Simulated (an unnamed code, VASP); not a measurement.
# Ga26N27 (V_Ga): VASP beside the unnamed code, part 2 of 2

Wanted: the spread between two codes on one cell, functional and k mesh. Of the first pair: The structure shown is the start of the unnamed-code relaxation below; VASP solves that cell, so the two are compared at the walk's first step.

VASP 6.6.1 and the unnamed code.

So far. Step 3 (VASP: single point, r2SCAN, start cell, pair 1): The run ends at a pressure of -2.10 GPa, with forces up to 2.2 eV/Å.

## (4) Side by side

Known differences besides the potentials themselves: VASP keeps PBE cores, the unnamed code makes them for the functional; fixed occupations in the unnamed code, narrow Gaussian smearing in VASP; the cutoff is 500 eV in the unnamed code and 580 eV in VASP (PREC = Accurate, projectors in real space). Total energies have different zeros and are not compared.

Forces on 7 of the 53 atoms, those with the largest forces and the largest differences (eV/Å; atoms numbered as in POSCAR):

```csv
atom,"unnamed code x, y, z","VASP x, y, z"
Ga7,"-1.725, -0.071, 0.794","-1.752, -0.075, 0.809"
Ga11,"1.064, 1.446, -1.236","1.075, 1.460, -1.262"
N30,"1.458, 0.441, 0.237","1.483, 0.445, 0.236"
N35,"1.386, -0.404, -0.967","1.364, -0.361, -0.935"
N41,"-0.548, 0.677, -1.294","-0.505, 0.653, -1.262"
N43,"-0.576, -1.263, 0.819","-0.535, -1.236, 0.788"
N44,"0.719, 1.101, 1.145","0.684, 1.072, 1.113"
```

The forces differ by 17 meV/Å r.m.s., which is 2.4 % of the r.m.s. force of 0.711 eV/Å (both taken over all components). The cell carries a charge of +1 e against a uniform background, so its pressure also hangs on how the neutralising background is counted, and in a defect's cell a gap may be the spacing between its levels.

## (5) the unnamed code: relaxation, r2SCAN

This run makes the geometry at which the two programs are then compared.

The structure compared here is the end of the unnamed-code relaxation.

This is the run of step 2 again, met here at its other cell.

## (6) VASP: single point, r2SCAN, relaxed atoms in a fixed cell, pair 2

The same cell, functional and mesh now go to VASP, with its own data sets.

The input, INCAR:

```
SYSTEM = Ga26N27
PREC = Accurate
ENCUT = 580
EDIFF = 1E-06
NELM = 120
ISMEAR = 0
SIGMA = 0.01
LREAL = Auto
ALGO = Normal
METAGGA = R2SCAN
LASPH = .TRUE.
NELECT = 472
NBANDS = 280
LORBIT = 11
LWAVE = .FALSE.
LCHARG = .FALSE.
ISIF = 2
ISYM = 0
GGA_COMPAT = .FALSE.
EFERMI = MIDGAP
LMIXTAU = .TRUE.
KPAR = 4
```

The input, POSCAR:

```
Ga26N27
1.0
    0.0000000000      6.7472908200      6.7472908200
    6.7472908200      0.0000000000      6.7472908200
    6.7472908200      6.7472908200      0.0000000000
Ga N
26 27
Direct
    0.0002101645      0.0008232219      0.9994448039
    0.0002131691      0.0007989780      0.3327989340
    0.0032291336      0.0016993165      0.6641430841
    0.0002350711      0.3341327564      0.9994227495
    0.0003741335      0.3343244155      0.3329191447
    0.0003453362      0.3343229994      0.6654986677
    0.0032145782      0.6655213738      0.0003030080
    0.0003627591      0.6668877773      0.3329257243
    0.0031488585      0.6655118612      0.6641427484
    0.3327529132      0.0010773112      0.9997414474
    0.3315934704      0.0016875392      0.3357886334
    0.3315612970      0.0020490427      0.6641294893
    0.3315996578      0.3371369663      0.0003174063
    0.3329219713      0.3343194436      0.3329317632
    0.3315387195      0.3370889404      0.6641293353
    0.3315478179      0.6655161540      0.0006766216
    0.3315643820      0.6655134290      0.3357350315
    0.6672051260      0.0011103782      0.9997619713
    0.6668965753      0.0008375829      0.3327695862
    0.6671612609      0.0010940995      0.6653275821
    0.6668809858      0.3341331145      0.9994806107
    0.6668479563      0.3341502351      0.3328174656
    0.6677602087      0.3371457064      0.6641537472
    0.6671687755      0.6666485199      0.9997548576
    0.6677455775      0.6655328289      0.3358025470
    0.6680869957      0.6655270466      0.6641564715
    0.0835474010      0.0841302240      0.0827662022
    0.0831955544      0.0847904865      0.4157575634
    0.0831925418      0.0847421622      0.7494606826
    0.0832042556      0.4171387819      0.0833798967
    0.0834992964      0.4174463486      0.4160707584
    0.0831140927      0.4170600876      0.7494769046
    0.0831913219      0.7508372722      0.0833465746
    0.0831163682      0.7508370336      0.4156950286
    0.0562867797      0.7597940884      0.7583848261
    0.4170955801      0.0838750585      0.0825185558
    0.4168954309      0.0847358214      0.4157641612
    0.4170651846      0.0839664441      0.7496348858
    0.4168948384      0.4171386476      0.0833403663
    0.4169030075      0.4170542548      0.4156864959
    0.4258625612      0.3901423881      0.7584088005
    0.4170539377      0.7509798736      0.0826159756
    0.4258235225      0.7597663216      0.3888781722
    0.4265640664      0.7605452211      0.7591536646
    0.7502278973      0.0841623096      0.0827934744
    0.7502020013      0.0841360756      0.4161256258
    0.7499599119      0.0838760792      0.7496607109
    0.7502142633      0.4174556194      0.0827797470
    0.7508328549      0.4171285867      0.4157713550
    0.7507671343      0.4171363530      0.7494732011
    0.7499500344      0.7510084273      0.0825314599
    0.7507721147      0.7508379917      0.4157848201
    0.7500410654      0.7509871579      0.7496394193
```

The input, KPOINTS:

```
Points of the shifted mesh
8
Reciprocal
 0.2500000000  0.2500000000  0.2500000000 1
 0.2500000000  0.2500000000  0.7500000000 1
 0.2500000000  0.7500000000  0.2500000000 1
 0.2500000000  0.7500000000  0.7500000000 1
 0.7500000000  0.2500000000  0.2500000000 1
 0.7500000000  0.2500000000  0.7500000000 1
 0.7500000000  0.7500000000  0.2500000000 1
 0.7500000000  0.7500000000  0.7500000000 1
```

PAW data sets: Ga_d and N (PBE family, release 64).

On the command line:

```
$ mpirun -np 8 vasp_std
```

Numbers of over 12 decimals in the logs are rounded to 6 here.

What it wrote:

```text
[banner, memory and clock lines left out]
running    8 mpi-ranks, on    1 nodes
[...]
[... a notice as in an earlier step ...]

 [... a notice as in an earlier step ...]

 LDA part: xc-table for (None), standard interpolation
 POSCAR, INCAR and KPOINTS ok, starting setup
[...]
entering main loop
       N       E                     dE             d eps       ncg     rms          rms(c)
DAV:   1     0.917514501960E+04    0.91751E+04   -0.18241E+05  4576   0.342E+03
DAV:   2     0.183451876146E+04   -0.73406E+04   -0.69657E+04  4480   0.991E+02
DAV:   3    -0.342573295987E+03   -0.21771E+04   -0.20457E+04  5304   0.346E+02
DAV:   4    -0.661654419298E+03   -0.31908E+03   -0.30785E+03  4936   0.132E+02
DAV:   5    -0.702153980571E+03   -0.40500E+02   -0.40000E+02  7448   0.463E+01BRMIX: very serious problems
 the old and the new charge density differ
 old charge density:   473.00000 new  472.00000
BRMIX: very serious problems
 the old and the new charge density differ
 old charge density:   473.00000 new  472.00000
BRMIX: very serious problems
 the old and the new charge density differ
 old charge density:   473.00000 new  472.00000
BRMIX: very serious problems
 the old and the new charge density differ
 old charge density:   473.00000 new  472.00000
    0.356E+01
DAV:   6    -0.609715836115E+03    0.92438E+02   -0.14857E+02  7296   0.555E+01    0.121E+01
DAV:   7    -0.573587031376E+03    0.36129E+02   -0.32921E+01  5192   0.188E+01    0.921E+00
DAV:   8    -0.575820083224E+03   -0.22331E+01   -0.88794E+00  5472   0.176E+01    0.748E+00
DAV:   9    -0.573285098453E+03    0.25350E+01   -0.67169E+00  5384   0.876E+00    0.514E+00
[...]
DAV:  25    -0.576439626472E+03   -0.37138E-04   -0.53166E-06  4016   0.320E-02    0.289E-03
DAV:  26    -0.576439632004E+03   -0.55321E-05   -0.61164E-06  4784   0.248E-02    0.291E-03
DAV:  27    -0.576439631878E+03    0.12631E-06   -0.60842E-06  4584   0.108E-02
   1 F= -.57643963E+03 E0= -.57643963E+03  d E =-.300544E-47
```

Parts of OUTCAR (step 6):

```text
  Total       -3.4776937     -3.4666238     -3.4715447      0.4026373      0.4412047      0.3496881
  in kB       -9.0695059     -9.0406366     -9.0534699      1.0500412      1.1506213      0.9119544
  external PRESSURE =      -9.0545375 kB  Pullay stress =       0.0000000 kB

 POSITION                                       TOTAL-FORCE (eV/Angst)
 -----------------------------------------------------------------------------------
      6.74910      6.74496      0.00697         0.002187      0.000933     -0.001245
      2.25088      2.24693      0.00683         0.003784      0.000842      0.003234
      4.49263      4.50295      0.03325         0.012114     -0.006339     -0.000016
      8.99789      6.74498      2.25608         0.000502      0.005721      0.006293
      4.50209      2.24883      2.25831        -0.000355     -0.002020     -0.003906
      6.74609      4.49264      2.25810        -0.002105      0.003880      0.000527
      4.49251      0.02373      4.51216         0.007307      0.000509     -0.007324
      6.74603      2.24879      4.50213         0.000219     -0.001760      0.002694
      8.97157      4.50241      4.51165         0.003599     -0.000384     -0.007793
      6.75282      8.99073      2.25245        -0.000127      0.002545      0.011169
      2.27705      4.50302      2.24874        -0.010681     -0.010170      0.012299
      4.49490      6.71822      2.25097         0.009620     -0.007798      0.006673
      2.27690      2.23954      4.51216        -0.011234      0.009383     -0.010687
      4.50214      4.49271      4.50207        -0.000987      0.006662      0.003977
[...]
-----------------------------------------------------------------------------------
    total drift:                               -0.085962      0.025065     -0.048859

  FREE ENERGIE OF THE ION-ELECTRON SYSTEM (eV)
  ---------------------------------------------------
  free  energy   TOTEN  =      -576.4396318775 eV

  energy  without entropy=     -576.4396318775  energy(sigma->0) =     -576.43963188

[... 1 part as in an earlier step ...]

[... 1 further part left out ...]
```

The run ends at a pressure of -0.91 GPa, with forces up to 0.050 eV/Å.

## (7) Comparison

The two programs side by side:

```csv
quantity,unnamed code,VASP,difference
gap on the k mesh (eV),0.204,0.204,0.000
```

The largest component of a force difference here is 32 meV/Å. A gap on the mesh is an upper bound, since the band edges may lie between its points. The cell carries a charge of +1 e against a uniform background, so its pressure also hangs on how the neutralising background is counted, and in a defect's cell a gap may be the spacing between its levels.

## (8) Outcome

```
r.m.s. force difference (single point, r2SCAN, start cell, pair 1)                            : 2.4 % of the r.m.s. force
difference in gap on the k mesh (single point, r2SCAN, relaxed atoms in a fixed cell, pair 2) : 1.3e-4 eV
r.m.s. force difference (single point, r2SCAN, relaxed atoms in a fixed cell, pair 2)         : 9.8 meV/Å
```

In words: The r.m.s. force difference is 9.8 meV/Å (single point, r2SCAN, relaxed atoms in a fixed cell, pair 2), within the 12 meV/Å picked in this series as the mark of a large difference. Such differences can come from data sets, numerical settings and the points named under the comparisons, not from the functional's error against experiment.

[Lines on the potential files, build, host, timing and source positions are cut from VASP's logs without a mark.]

[Logs are printed without paths, hosts, clocks, repeated set-up lines and the standing remarks that a program may print on its own settings, such as how far it seeks lower states.]

[Hosts, paths, dates, database ids (printed as entryN), source tags and the programs' standing remarks are cut or masked in the printed files.]

[VASP runs that did not converge can be left out without a line of their own.]
